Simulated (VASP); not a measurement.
Crystal: Ca3ZrN3.

```xyz
7
Lattice="3.4103 0.0000 0.0000 0.0000 3.4547 0.0000 0.0000 0.0000 8.4896" Properties=species:S:1:pos:R:3 pbc="T T T"
Ca    0.0000    0.0000    0.0000
Ca    1.7051    1.7274    2.2667
Ca    1.7051    1.7274    6.2229
Zr    0.0000    0.0000    4.2448
N     1.7051    1.7274    0.0000
N     0.0000    0.0000    2.7702
N     0.0000    0.0000    5.7195
```

The cell was built by a generator and needn't be a form met in nature.

| Quantity | Value |
| --- | --- |
| Program | VASP 6.6.1 |
| Task | relaxation of cell and atoms |
| Functional | PBE |
| Potentials or basis | VASP PAW PBE potentials, release 64 (Ca_sv, Zr_sv, N) |
| Cutoff | 520 eV |
| k mesh | 4 × 4 × 2 |
| Occupations | gaussian, width 0.15 eV |
| Spin | no spin polarisation |

At the start: pressure 50.9 GPa; volume 14.29 Å³/atom.

**Question.** How do energy, volume and symmetry change on relaxing?

**Answer.** Over 23 steps the energy falls by 1606.9 meV/atom and the volume is 17.17 Å³/atom (+20.1 %); space group P4/mmm (No. 123, to 0.05 Å).

The path:
```csv
step,energy change (eV),largest force (eV/Å),pressure (GPa),volume (Å³)
1,0.0000,23.3962,50.87,100.02
2,125.3112,2.8977,7.09,173.05
3,17.5692,1.4369,-12.68,167.43
4,-2.1850,1.9103,-14.18,159.02
5,-7.8133,3.6473,-7.95,128.27
6,-10.3586,2.5698,2.69,113.84
7,-10.2139,1.8199,15.18,106.85
8,-10.4901,1.8994,6.36,111.34
9,-10.4994,1.8829,7.52,110.64
10,-11.0037,1.1396,-1.83,121.53
11,-11.0171,1.1141,-3.11,123.70
12,-11.1601,0.3784,0.14,121.38
13,-11.1605,0.3841,-0.06,121.47
14,-11.2257,0.1234,0.08,120.56
15,-11.2387,0.2477,0.46,119.26
16,-11.2444,0.1312,0.35,119.71
17,-11.2445,0.1094,0.48,119.75
18,-11.2395,0.0150,0.24,120.16
19,-11.2442,0.1025,0.32,119.80
20,-11.2462,0.1645,-0.35,120.45
21,-11.2464,0.1385,-0.25,120.36
22,-11.2464,0.1277,-0.21,120.29
23,-11.2480,0.0519,-0.07,120.17
```

Final structure:
```
Ca Zr N
1.0
     3.51605    0.00000    0.00000
     0.00000    3.51873    0.00000
     0.00000    0.00000    9.71322
Ca Zr N
3 1 3
Direct
  0.00000 0.00000 0.00000
  0.50000 0.50000 0.24556
  0.50000 0.50000 0.75444
  0.00000 0.00000 0.50000
  0.50000 0.50000 0.00000
  0.00000 0.00000 0.28895
  0.00000 0.00000 0.71105
```

Caveat: the k mesh is coarse (spacing up to 0.46 Å⁻¹), so the values aren't converged; the volume moved by over 15 % at a fixed basis, so the end points are rough; the relaxation stopped at a loose force limit of 0.08 eV/Å, so its end isn't a converged minimum.

Timing: the PBE cell relaxation behind this (7 atoms in its input) took 2.5 min on 4 MPI ranks of Intel Xeon 6975P-C (Granite Rapids). Launch command: `mpirun -np 4 vasp_std > vasp.out`. The host was shared with other jobs, which can slow a run.
